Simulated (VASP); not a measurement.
Output of a VASP run:

### OSZICAR
```
...
   7 F= -.43260384E+02 E0= -.43260384E+02  d E =-.133225E-02
       N       E                     dE             d eps       ncg     rms          rms(c)
DAV:   1    -0.433057763869E+02   -0.45392E-01   -0.17422E+00  1240   0.846E+00    0.148E+00
DAV:   2    -0.432760185127E+02    0.29758E-01   -0.40781E-01  1416   0.356E+00    0.825E-01
DAV:   3    -0.432627499371E+02    0.13269E-01   -0.69159E-02  1336   0.115E+00    0.251E-01
DAV:   4    -0.432613266298E+02    0.14233E-02   -0.98287E-03  1282   0.544E-01    0.158E-01
DAV:   5    -0.432613863269E+02   -0.59697E-04   -0.41595E-04  1642   0.100E-01    0.106E-01
DAV:   6    -0.432613485694E+02    0.37758E-04   -0.21854E-04  1541   0.639E-02    0.119E-02
DAV:   7    -0.432613469394E+02    0.16300E-05   -0.27568E-05  1380   0.271E-02    0.467E-03
DAV:   8    -0.432613472730E+02   -0.33363E-06   -0.12604E-06   982   0.498E-03
   8 F= -.43261347E+02 E0= -.43261347E+02  d E =-.229543E-02
       N       E                     dE             d eps       ncg     rms          rms(c)
DAV:   1    -0.432678360319E+02   -0.64891E-02   -0.25252E-01  1240   0.321E+00    0.562E-01
DAV:   2    -0.432634693112E+02    0.43667E-02   -0.57326E-02  1408   0.134E+00    0.311E-01
DAV:   3    -0.432616320280E+02    0.18373E-02   -0.96314E-03  1352   0.431E-01    0.962E-02
DAV:   4    -0.432614209878E+02    0.21104E-03   -0.13944E-03  1268   0.207E-01    0.612E-02
DAV:   5    -0.432614272787E+02   -0.62909E-05   -0.57059E-05  1592   0.360E-02    0.381E-02
DAV:   6    -0.432614209204E+02    0.63583E-05   -0.32148E-05  1342   0.237E-02    0.443E-03
DAV:   7    -0.432614207293E+02    0.19106E-06   -0.40342E-06  1192   0.112E-02
   9 F= -.43261421E+02 E0= -.43261421E+02  d E =-.236888E-02
       N       E                     dE             d eps       ncg     rms          rms(c)
DAV:   1    -0.432664385373E+02   -0.50176E-02   -0.33179E-01  1254   0.415E+00    0.116E+00
DAV:   2    -0.432610713397E+02    0.53672E-02   -0.55164E-02  1408   0.142E+00    0.249E-01
DAV:   3    -0.432595156171E+02    0.15557E-02   -0.19653E-02  1346   0.562E-01    0.231E-01
DAV:   4    -0.432588922054E+02    0.62341E-03   -0.30710E-03  1378   0.320E-01    0.431E-02
DAV:   5    -0.432588995401E+02   -0.73347E-05   -0.36577E-04  1667   0.102E-01    0.485E-02
DAV:   6    -0.432588999282E+02   -0.38813E-06   -0.41530E-05  1476   0.352E-02    0.143E-02
DAV:   7    -0.432589024785E+02   -0.25503E-05   -0.76706E-06  1408   0.172E-02    0.464E-03
DAV:   8    -0.432589025874E+02   -0.10893E-06   -0.42614E-07   816   0.419E-03
  10 F= -.43258903E+02 E0= -.43258903E+02  d E =0.251814E-02
       N       E                     dE             d eps       ncg     rms          rms(c)
DAV:   1    -0.432674661281E+02   -0.85636E-02   -0.26115E-01  1254   0.369E+00    0.101E+00
DAV:   2    -0.432633092733E+02    0.41569E-02   -0.45135E-02  1408   0.128E+00    0.230E-01
DAV:   3    -0.432619936230E+02    0.13157E-02   -0.16394E-02  1346   0.515E-01    0.211E-01
DAV:   4    -0.432614710479E+02    0.52258E-03   -0.25655E-03  1378   0.292E-01    0.389E-02
DAV:   5    -0.432614699171E+02    0.11308E-05   -0.29732E-04  1676   0.902E-02    0.410E-02
DAV:   6    -0.432614645793E+02    0.53377E-05   -0.26784E-05  1523   0.289E-02    0.143E-02
DAV:   7    -0.432614623165E+02    0.22628E-05   -0.59310E-06  1227   0.140E-02    0.412E-03
DAV:   8    -0.432614621248E+02    0.19171E-06   -0.42648E-07   753   0.421E-03
  11 F= -.43261462E+02 E0= -.43261462E+02  d E =-.413955E-04
```

OUTCAR:
```
------------------------ aborting loop because EDIFF is reached ----------------------------------------
  FORCE on cell =-STRESS in cart. coord.  units (eV):
  Direction    XX          YY          ZZ          XY          YZ          ZX
  --------------------------------------------------------------------------------------
  Total        0.0038033      0.0038033     -0.0002786      0.0000000      0.0000000      0.0000000
  in kB        0.0500905      0.0500905     -0.0036694      0.0000000      0.0000000      0.0000000
  external PRESSURE =       0.0321705 kB  Pullay stress =       0.0000000 kB
  volume of cell :      121.65
      direct lattice vectors                 reciprocal lattice vectors
     3.271523399  0.000000000  0.000000000     0.305667996  0.176477474  0.000000000
    -1.635761700  2.833222787 -0.000000000    -0.000000000  0.352954947  0.000000000
     0.000000000 -0.000000000 13.124426473    -0.000000000  0.000000000  0.076193806
  FREE ENERGIE OF THE ION-ELECTRON SYSTEM (eV)
  ---------------------------------------------------
  free  energy   TOTEN  =       -43.2614621248 eV

  energy  without entropy=      -43.2614621248  energy(sigma->0) =      -43.26146212

 reached required accuracy - stopping structural energy minimisation
```
(Selected blocks of OUTCAR.)

**POSCAR**
```
MoSe2
1
    3.2900000000     0.0000000000     0.0000000000
   -1.6450000000     2.8492240000     0.0000000000
    0.0000000000     0.0000000000    12.9300000000
Mo Se
2 4
Direct
  0.6666670000   0.3333330000   0.7500000000
  0.3333330000   0.6666670000   0.2500000000
  0.6666670000   0.3333330000   0.3790000000
  0.3333330000   0.6666670000   0.8790000000
  0.3333330000   0.6666670000   0.6210000000
  0.6666670000   0.3333330000   0.1210000000
```

**Question.** Write an INCAR and KPOINTS that could have produced this output.

**Answer.** One answer among several that fit: the input of the run itself, PBEsol GGA, plane waves, VASP's PBE PAW potentials (set 64).

### INCAR
```
SYSTEM = MoSe2
PREC = Accurate
ENCUT = 480
EDIFF = 1E-6
NELM = 100
ALGO = Normal
LREAL = .FALSE.
LASPH = .TRUE.
ISMEAR = 0
SIGMA = 0.05
GGA = PS
LMAXMIX = 4
LWAVE = .FALSE.
LCHARG = .FALSE.
IBRION = 2
ISIF = 3
NSW = 60
EDIFFG = -0.01
```

KPOINTS:
```
Automatic mesh
0
Gamma
  8 8 2
```

POTCAR, in this order: Mo_sv Se (PBE.64 set). Program: vasp_std.

Without a dispersion term in the relaxation, distances and binding between the weakly bound layers, chains or molecules are unreliable, and so is what depends on them.

The compound is MoSe2 in the 2H layered structure. This run relaxes it. Symmetry was kept, so distortions that lower it aren't found.
